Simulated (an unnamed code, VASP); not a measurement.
# Cross-check of PRu36 (P/Ru(0001)) between VASP and the unnamed code, part 2 of 2

One calculation is typed for both programs; each brings its own data sets. How far apart do they land? Of the first pair: The structure shown is the start of the unnamed-code relaxation below; VASP solves that cell, so the two are compared at the walk's first step.

VASP 6.6.1 and the unnamed code.

So far. Step 4 (Differences): The forces differ by 5.2 meV/Å r.m.s., which is 1.2 % of the r.m.s. force of 0.439 eV/Å (both taken over all components). Where the cell holds vacuum, a pressure given here is an average over it and none of the material. Step 5 (unnamed code: relaxation, PBE): This is the run of step 2 again, met here at its other cell.

### 6. VASP: single point, PBE, relaxed atoms in a fixed cell, pair 2

Level of this step: PBE; plane waves and PAW (Ru_pv, P) (VASP).

The same cell, functional, mesh and smearing now go to VASP, with its own data sets.

The input, INCAR:

```
SYSTEM = PRu36
PREC = Accurate
ENCUT = 400
EDIFF = 1E-06
NELM = 120
ISMEAR = -1
SIGMA = 0.1
LREAL = Auto
ALGO = Normal
GGA = PE
NBANDS = 296
LASPH = .TRUE.
LORBIT = 11
LWAVE = .FALSE.
LCHARG = .FALSE.
ISIF = 2
LDIPOL = .TRUE.
IDIPOL = 3
DIPOL = 0.5 0.5 0.466
LVHAR = .TRUE.
GGA_COMPAT = .FALSE.
NELMDL = -8
KPAR = 4
```

The input, POSCAR:

```
PRu36
1.0
    8.1000000000      0.0000000000      0.0000000000
    4.0500000000      7.0148057706      0.0000000000
    0.0000000000      0.0000000000     26.4695397147
Ru P
36 1
Direct
    0.2222222222      0.2222222222      0.3400134682
    0.0000000000      1.0000000000      0.4208006683
    0.2217366499      0.2217366499      0.5023618131
    0.9989183908      0.9989183908      0.5839512455
    0.2222222222      0.5555555556      0.3400134682
    0.0000000000      0.3333333333      0.4208006683
    0.2210245611      0.5561543861      0.5023109673
    0.9989183908      0.3354965518      0.5839512455
    0.2222222222      0.8888888889      0.3400134682
    1.0000000000      0.6666666667      0.4208006683
    0.2217366499      0.8898600336      0.5023618131
    0.0011588409      0.6660872462      0.5803739746
    0.5555555556      0.2222222222      0.3400134682
    0.3333333333      1.0000000000      0.4208006683
    0.5561543861      0.2210245611      0.5023109673
    0.3354965518      0.9989183908      0.5839512455
    0.5555555556      0.5555555556      0.3400134682
    0.3333333333      0.3333333333      0.4208006683
    0.5561543861      0.5561543861      0.5023109673
    0.3354352935      0.3354352935      0.5809289561
    0.5555555556      0.8888888889      0.3400134682
    0.3333333333      0.6666666667      0.4208006683
    0.5558497824      0.8887417755      0.5012198363
    0.3354352935      0.6624627462      0.5809289561
    0.8888888889      0.2222222222      0.3400134682
    0.6666666667      1.0000000000      0.4208006683
    0.8898600336      0.2217366499      0.5023618131
    0.6660872462      0.0011588409      0.5803739746
    0.8888888889      0.5555555556      0.3400134682
    0.6666666667      0.3333333333      0.4208006683
    0.8887417755      0.5558497824      0.5012198363
    0.6624627462      0.3354352935      0.5809289561
    0.8888888889      0.8888888889      0.3400134682
    0.6666666667      0.6666666667      0.4208006683
    0.8887417755      0.8887417755      0.5012198363
    0.6660872462      0.6660872462      0.5803739746
    0.1111111111      0.1111111111      0.6486203205
```

The input, KPOINTS:

```
Automatic mesh
0
Gamma
4 4 1
0 0 0
```

Potentials, in the order of the species: Ru_pv and P (PBE family, release 64).

The run is started by

```
mpirun -np 4 vasp_std
```

The program printed:

```text
[... set-up lines as in an earlier step ...]
 entering main loop
       N       E                     dE             d eps       ncg     rms          rms(c)
DAV:   1     0.434529396771E+04    0.43453E+04   -0.28894E+05  3168   0.132E+03
DAV:   2    -0.153878078810E+03   -0.44992E+04   -0.43406E+04  2520   0.422E+02
DAV:   3    -0.336382395939E+03   -0.18250E+03   -0.17337E+03  3304   0.715E+01
DAV:   4    -0.345284704875E+03   -0.89023E+01   -0.86067E+01  3136   0.119E+01
[...]
DAV:  42    -0.321309300068E+03   -0.50183E-05   -0.30351E-07  1496   0.590E-04    0.729E-04
DAV:  43    -0.321309302365E+03   -0.22970E-05   -0.13581E-07  1376   0.466E-04    0.739E-04
DAV:  44    -0.321309303268E+03   -0.90245E-06   -0.87951E-08  1344   0.358E-04
   1 F= -.32130930E+03 E0= -.32060795E+03  d E =-.140271E+01
```

OUTCAR, selected parts (step 6):

```text
  Total      -13.5201503    -13.5201503    -12.0477526      0.0000000      0.0000000      0.0000000
  in kB      -14.4027375    -14.4027375    -12.8342225      0.0000000      0.0000000      0.0000000
  external PRESSURE =     -13.8798991 kB  Pullay stress =       0.0000000 kB

 POSITION                                       TOTAL-FORCE (eV/Angst)
 -----------------------------------------------------------------------------------
      2.70000      1.55885      9.00000         0.019631      0.011334      0.446346
      0.00000      0.00000     11.13840         0.035939      0.020749     -0.336268
      2.69410      1.55544     13.29729        -0.000182     -0.000105      0.002617
     12.13686      7.00722     15.45692         0.007949      0.004590      0.002713
      4.05000      3.89711      9.00000        -0.042216      0.024374      0.537833
      1.35000      2.33827     11.13840         0.000000     -0.041499     -0.336268
      4.04272      3.90131     13.29594         0.001353     -0.000781     -0.005657
      9.45000      2.35344     15.45692         0.000000     -0.009179      0.002713
      5.40000      6.23538      9.00000         0.000000     -0.022668      0.446346
      2.70000      4.67654     11.13840         0.086233     -0.049787     -0.566168
      5.40000      6.24220     13.29729         0.000000      0.000210      0.002617
      2.70704      4.67247     15.36223        -0.003362      0.001941      0.012607
      5.40000      1.55885      9.00000        -0.000000     -0.048747      0.537833
      2.70000      0.00000     11.13840        -0.035939      0.020749     -0.336268
[...]
-----------------------------------------------------------------------------------
    total drift:                               -0.000004     -0.000002     -0.025660

  FREE ENERGIE OF THE ION-ELECTRON SYSTEM (eV)
  ---------------------------------------------------
  free  energy   TOTEN  =      -321.3093032679 eV

  energy  without entropy=     -319.9065907155  energy(sigma->0) =     -320.60794699

[... 2 parts as in an earlier step ...]

[... 1 further part left out ...]
[key lines of the parts left out:]
E-fermi :   0.8932
```

### 7. Differences

What differs besides the data sets and the points named for the pairs above, as far as they apply: the data sets hold 581 valence electrons in the unnamed code (on its default PAW (the set named soft_2) files) and 509 in VASP. Total energies have different zeros and are not compared.

Compared:

| quantity | unnamed code | VASP | difference |
| --- | --- | --- | --- |
| work function, lower of the two faces (eV) | 5.07 | 5.07 | 0.00 |
| work function, higher of the two faces (eV) | 5.19 | 5.19 | 0.00 |

Forces on 10 of the 37 atoms, those with the largest forces and the largest differences (eV/Å; atoms numbered as in POSCAR):

| atom | unnamed code x, y, z | VASP x, y, z |
| --- | --- | --- |
| Ru5 | -0.042, 0.024, 0.546 | -0.042, 0.024, 0.538 |
| Ru10 | 0.086, -0.049, -0.566 | 0.086, -0.050, -0.566 |
| Ru13 | 0.000, -0.049, 0.546 | 0.000, -0.049, 0.538 |
| Ru17 | 0.042, 0.024, 0.546 | 0.042, 0.024, 0.538 |
| Ru18 | -0.015, -0.009, -0.513 | -0.015, -0.009, -0.511 |
| Ru20 | 0.001, 0.000, 0.000 | -0.005, -0.003, 0.015 |
| Ru24 | 0.000, -0.001, 0.000 | 0.000, 0.006, 0.015 |
| Ru26 | 0.000, 0.099, -0.566 | 0.000, 0.100, -0.566 |
| Ru32 | -0.001, 0.000, 0.000 | 0.005, -0.003, 0.015 |
| Ru34 | -0.086, -0.049, -0.566 | -0.086, -0.050, -0.566 |

The forces differ by 4.4 meV/Å r.m.s., which is 2.3 % of the r.m.s. force of 0.192 eV/Å (both taken over all components). Where the cell holds vacuum, a pressure given here is an average over it and none of the material.

### 8. Summary of results

```yaml
r_m_s_force_difference_single_point_pbe_start_cell_pair_1: 1.2 % of the r.m.s. force
r_m_s_force_difference_single_point_pbe_relaxed_atoms_in_a_fixed_cell_pair_2: 4.4 meV/Å
```

What this shows: The r.m.s. force difference is 1.2 % of the r.m.s. force (single point, PBE, start cell, pair 1), within the 3 % picked in this series as the mark of a large difference. The data sets hold unlike numbers of valence electrons (581 in the unnamed code and 509 in VASP), so part of the differences may come from the potentials. How closely two codes agree says nothing of how well the functional describes the real material.

[Lines on the potential files, build, host, timing and source positions are cut from VASP's logs without a mark.]

[Logs are printed without paths, hosts, clocks, repeated set-up lines and the standing remarks that a program may print on its own settings, such as how far it seeks lower states.]

[Hosts, paths, dates, database ids (printed as entryN), source tags and the programs' standing remarks are cut or masked in the printed files.]

[VASP runs that did not converge can be left out without a line of their own.]
